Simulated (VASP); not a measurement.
Level of theory: PBEsol GGA, VASP's PBE PAW potentials (set 64) (plane waves; VASP).

VASP ran on this input.

**KPOINTS**
```
Automatic mesh
0
Gamma
 5 5 5
```

### INCAR
```
MAGMOM = 5.0 -5.0 5.0 -5.0 0.0 0.0 0.0 0.0 0.0 0.0
ENCUT = 520
ALGO = Normal   # blocked Davidson
NELM = 100
EDIFF = 1E-6   # SCF stop (eV)
LCHARG = .FALSE.
LORBIT = 10
SIGMA = 0.05
LMAXMIX = 4
ISIF = 3   # ions, shape and volume
LREAL = .FALSE.
ISPIN = 2
LASPH = .TRUE.
PREC = Accurate
IBRION = 2   # conjugate gradients
NSW = 60   # most ionic steps
GGA = PS   # PBEsol
ISMEAR = 0
LWAVE = .FALSE.
SYSTEM = Fe2O3
EDIFFG = -0.02
```

File POSCAR:
```
Fe2O3
1
    4.7507487482    -2.4654250886     0.0146575851
    4.7507487482     2.4654250886     0.0146575851
    3.4587466435     0.0000000000     4.0847554467
Fe O
4 6
Direct
  0.8553508901   0.8553508901   0.8553508901
  0.3553508901   0.3553508901   0.3553508901
  0.1446491099   0.1446491099   0.1446491099
  0.6446491099   0.6446491099   0.6446491099
  0.4418593104   0.0581406896   0.7500000000
  0.0581406896   0.7500000000   0.4418593104
  0.5581406896   0.9418593104   0.2500000000
  0.2500000000   0.5581406896   0.9418593104
  0.9418593104   0.2500000000   0.5581406896
  0.7500000000   0.4418593104   0.0581406896
```

POTCAR, in this order: Fe O (PBE.64 set). Program: vasp_std.

The resulting files:

File OSZICAR:
```
       N       E                     dE             d eps       ncg     rms          rms(c)
DAV:   1     0.838411916556E+03    0.83841E+03   -0.31744E+04  3040   0.201E+03
DAV:   2     0.920010125998E+02   -0.74641E+03   -0.72240E+03  3080   0.509E+02
DAV:   3    -0.791277791462E+02   -0.17113E+03   -0.16602E+03  4296   0.241E+02
DAV:   4    -0.100930282839E+03   -0.21803E+02   -0.20998E+02  4856   0.833E+01
DAV:   5    -0.101942950855E+03   -0.10127E+01   -0.10091E+01  4464   0.203E+01    0.488E+01
DAV:   6    -0.862330027776E+02    0.15710E+02   -0.22280E+02  4616   0.153E+02    0.533E+01
DAV:   7    -0.798707735072E+02    0.63622E+01   -0.91384E+01  5096   0.146E+02    0.249E+01
DAV:   8    -0.803568527354E+02   -0.48608E+00   -0.15418E+01  4672   0.353E+01    0.159E+01
DAV:   9    -0.801549096382E+02    0.20194E+00   -0.67623E+00  5784   0.397E+01    0.705E+00
DAV:  10    -0.800216060342E+02    0.13330E+00   -0.13303E+00  4944   0.180E+01    0.344E+00
DAV:  11    -0.799726376879E+02    0.48968E-01   -0.50518E-01  5704   0.936E+00    0.429E-01
DAV:  12    -0.799768050914E+02   -0.41674E-02   -0.44444E-02  4584   0.166E+00    0.332E-01
DAV:  13    -0.799762694879E+02    0.53560E-03   -0.17573E-03  4648   0.396E-01    0.191E-01
DAV:  14    -0.799759045480E+02    0.36494E-03   -0.18688E-03  3648   0.222E-01    0.577E-02
DAV:  15    -0.799759293554E+02   -0.24807E-04   -0.27813E-04  4920   0.151E-01    0.553E-02
DAV:  16    -0.799759232301E+02    0.61252E-05   -0.27036E-05  5080   0.991E-02    0.156E-02
DAV:  17    -0.799759216583E+02    0.15718E-05   -0.16926E-05  4984   0.461E-02    0.509E-03
DAV:  18    -0.799759219593E+02   -0.30103E-06   -0.20802E-06  1768   0.141E-02
   1 F= -.79975922E+02 E0= -.79975922E+02  d E =-.799759E+02  mag=     0.0000
       N       E                     dE             d eps       ncg     rms          rms(c)
DAV:   1    -0.799765935750E+02   -0.67192E-03   -0.21847E-01  3040   0.295E+00    0.315E-01
DAV:   2    -0.799770121922E+02   -0.41862E-03   -0.68217E-03  3152   0.670E-01    0.162E-01
DAV:   3    -0.799770420787E+02   -0.29886E-04   -0.44320E-04  4312   0.154E-01    0.794E-02
DAV:   4    -0.799769865118E+02    0.55567E-04   -0.14039E-04  4664   0.127E-01    0.357E-02
DAV:   5    -0.799769834137E+02    0.30981E-05   -0.46098E-05  4600   0.731E-02    0.228E-02
DAV:   6    -0.799769827782E+02    0.63551E-06   -0.28871E-06  2112   0.335E-02
   2 F= -.79976983E+02 E0= -.79976983E+02  d E =-.106082E-02  mag=     0.0000
       N       E                     dE             d eps       ncg     rms          rms(c)
DAV:   1    -0.799770287811E+02   -0.45367E-04   -0.32156E-01  3040   0.358E+00    0.383E-01
DAV:   2    -0.799776523139E+02   -0.62353E-03   -0.10024E-02  3152   0.809E-01    0.197E-01
DAV:   3    -0.799776983039E+02   -0.45990E-04   -0.65875E-04  4328   0.190E-01    0.963E-02
DAV:   4    -0.799776170866E+02    0.81217E-04   -0.20377E-04  4640   0.150E-01    0.431E-02
DAV:   5    -0.799776124587E+02    0.46279E-05   -0.65531E-05  4584   0.841E-02    0.260E-02
DAV:   6    -0.799776117263E+02    0.73231E-06   -0.53600E-06  3120   0.407E-02
   3 F= -.79977612E+02 E0= -.79977612E+02  d E =-.168977E-02  mag=    -0.0000
       N       E                     dE             d eps       ncg     rms          rms(c)
DAV:   1    -0.799775927399E+02    0.19719E-04   -0.36768E-02  3040   0.121E+00    0.130E-01
DAV:   2    -0.799776644425E+02   -0.71703E-04   -0.11580E-03  3168   0.273E-01    0.664E-02
DAV:   3    -0.799776703760E+02   -0.59334E-05   -0.76916E-05  4496   0.706E-02    0.331E-02
DAV:   4    -0.799776613281E+02    0.90478E-05   -0.21550E-05  4424   0.445E-02    0.146E-02
DAV:   5    -0.799776605782E+02    0.74994E-06   -0.65217E-06  3104   0.255E-02
   4 F= -.79977661E+02 E0= -.79977661E+02  d E =-.173862E-02  mag=    -0.0000
       N       E                     dE             d eps       ncg     rms          rms(c)
DAV:   1    -0.799801217549E+02   -0.24604E-02   -0.22391E-01  3584   0.373E+00    0.631E-01
DAV:   2    -0.799778726677E+02    0.22491E-02   -0.12822E-02  3816   0.809E-01    0.346E-01
DAV:   3    -0.799779572531E+02   -0.84585E-04   -0.14801E-03  4456   0.277E-01    0.130E-01
DAV:   4    -0.799778956759E+02    0.61577E-04   -0.19162E-04  4456   0.224E-01    0.798E-02
DAV:   5    -0.799778769838E+02    0.18692E-04   -0.58027E-05  4016   0.963E-02    0.480E-02
DAV:   6    -0.799778730669E+02    0.39169E-05   -0.93570E-06  4272   0.448E-02    0.105E-02
DAV:   7    -0.799778741056E+02   -0.10387E-05   -0.23309E-06  1864   0.129E-02    0.298E-03
DAV:   8    -0.799778742079E+02   -0.10230E-06   -0.82271E-07  1520   0.150E-02
   5 F= -.79977874E+02 E0= -.79977874E+02  d E =-.213630E-03  mag=     0.0000
```

File OUTCAR:
```
------------------------ aborting loop because EDIFF is reached ----------------------------------------
  FORCE on cell =-STRESS in cart. coord.  units (eV):
  Direction    XX          YY          ZZ          XY          YZ          ZX
  --------------------------------------------------------------------------------------
  Total        0.0779737      0.1457139      0.1388880     -0.0000000      0.0000000     -0.0215033
  in kB        1.3098811      2.4478511      2.3331822     -0.0000000      0.0000000     -0.3612345
  external PRESSURE =       2.0303048 kB  Pullay stress =       0.0000000 kB
  volume of cell :       95.37
      direct lattice vectors                 reciprocal lattice vectors
     4.766477066 -2.459859886  0.023021418     0.105332461 -0.203263610 -0.089688616
     4.766477066  2.459859886  0.023021418     0.105332461  0.203263610 -0.089688616
     3.477391399  0.000000000  4.083931849    -0.001187533  0.000000000  0.245873231
 POSITION                                       TOTAL-FORCE (eV/Angst)
 -----------------------------------------------------------------------------------
     11.12069      0.00000      3.53013        -0.011620      0.000000     -0.003689
      4.61552      0.00000      1.46514        -0.011620      0.000000     -0.003689
      1.88965      0.00000      0.59985         0.011620      0.000000      0.003689
      8.39483      0.00000      2.66483         0.011620      0.000000      0.003689
      4.99128     -0.93842      3.07446         0.000000     -0.009114     -0.000000
      5.38994      1.69914      1.81861        -0.002388      0.004557      0.007523
      8.01906      0.93842      1.05552         0.000000      0.009114     -0.000000
      7.12863      0.76072      3.86057        -0.002388     -0.004557      0.007523
      7.62041     -1.69914      2.31137         0.002388     -0.004557     -0.007523
      5.88171     -0.76072      0.26940         0.002388      0.004557     -0.007523
 -----------------------------------------------------------------------------------
    total drift:                               -0.000000     -0.000000     -0.000000
  FREE ENERGIE OF THE ION-ELECTRON SYSTEM (eV)
  ---------------------------------------------------
  free  energy   TOTEN  =       -79.9778742079 eV

  energy  without entropy=      -79.9778742078  energy(sigma->0) =      -79.97787421

 total charge

# of ion       s       p       d       tot
------------------------------------------
    1        0.393   0.583   6.053   7.028
    2        0.393   0.583   6.053   7.028
    3        0.393   0.583   6.053   7.028
    4        0.393   0.583   6.053   7.028
    5        1.568   3.423   0.000   4.990
    6        1.568   3.423   0.000   4.990
    7        1.568   3.423   0.000   4.990
    8        1.568   3.423   0.000   4.990
    9        1.568   3.423   0.000   4.990
   10        1.568   3.423   0.000   4.990
--------------------------------------------------
tot         10.976  22.869  24.211  58.056

 magnetization (x)

# of ion       s       p       d       tot
------------------------------------------
    1        0.006   0.010   3.329   3.345
    2       -0.006  -0.010  -3.329  -3.345
    3        0.006   0.010   3.329   3.345
    4       -0.006  -0.010  -3.329  -3.345
    5        0.000   0.000   0.000   0.000
    6        0.000   0.000   0.000   0.000
    7        0.000   0.000   0.000   0.000
    8        0.000   0.000   0.000   0.000
    9        0.000   0.000   0.000   0.000
   10        0.000   0.000   0.000   0.000
--------------------------------------------------
tot          0.000   0.000   0.000   0.000

 reached required accuracy - stopping structural energy minimisation
```
(Selected blocks of OUTCAR.)

### CONTCAR
```
Fe2O3
   1.00000000000000
     4.7664770656332767   -2.4598598856996987    0.0230214181839982
     4.7664770656332767    2.4598598856996987    0.0230214181839982
     3.4773913992095160    0.0000000000000000    4.0839318486814138
  Fe              O
     4     6
Direct
     0.8547576876678161    0.8547576876678161    0.8547576876677100
     0.3547576876678162    0.3547576876678162    0.3547576876677099
     0.1452423123321838    0.1452423123321838    0.1452423123322900
     0.6452423123321839    0.6452423123321839    0.6452423123322900
     0.4407456256289483    0.0592543743710518    0.7500000000000000
     0.0592543743711716    0.7500000000001198    0.4407456256289474
     0.5592543743710520    0.9407456256289480    0.2500000000000000
     0.2500000000001198    0.5592543743711718    0.9407456256289473
     0.9407456256288282    0.2499999999998802    0.5592543743710527
     0.7499999999998802    0.4407456256288285    0.0592543743710526
```

### OUTCAR
```
 val. band max:        4.5932920656   @ k =  -0.4000   0.2000   0.2000

 cond. band min:       5.0194776586   @ k =  -0.4000   0.2000  -0.0000


 Fermi energy:         4.8046997615

 spin component 1

 k-point     1 :       0.0000    0.0000    0.0000
  band No.  band energies     occupation
      1     -15.4411      1.00000
      2     -13.7641      1.00000
      3     -13.6601      1.00000
      4     -13.6601      1.00000
      5     -13.5944      1.00000
      6     -13.5944      1.00000
      7      -3.0678      1.00000
      8      -1.9757      1.00000
      9      -1.9757      1.00000
     10      -1.9565      1.00000
     11      -1.9565      1.00000
     12      -1.8625      1.00000
     13      -1.0869      1.00000
     14      -1.0869      1.00000
     15      -0.9109      1.00000
     16      -0.7078      1.00000
     17      -0.7078      1.00000
     18      -0.0648      1.00000
     19       0.6073      1.00000
     20       0.7257      1.00000
     21       0.7257      1.00000
     22       1.1379      1.00000
     23       1.6322      1.00000
     24       1.6322      1.00000
     25       1.9768      1.00000
     26       2.0014      1.00000
     27       2.0014      1.00000
     28       2.5307      1.00000
     29       2.5307      1.00000
     30       2.9215      1.00000
     31       3.7949      1.00000
     32       3.7949      1.00000
     33       4.2945      1.00000
     34       4.2945      1.00000
     35       5.2409      0.00000
     36       5.6172      0.00000
     37       5.6684      0.00000
     38       5.6684      0.00000
     39       5.6905      0.00000
     40       5.6905      0.00000

 k-point     2 :       0.2000   -0.0000    0.0000
  band No.  band energies     occupation
      1     -15.2749      1.00000
      2     -13.8466      1.00000
      3     -13.7092      1.00000
      4     -13.6832      1.00000
      5     -13.6506      1.00000
      6     -13.6069      1.00000
...
```

The compound is Fe2O3 in the corundum structure. This run relaxes it. Symmetry was kept, so distortions that lower it aren't found. The start is the result of an earlier pass.
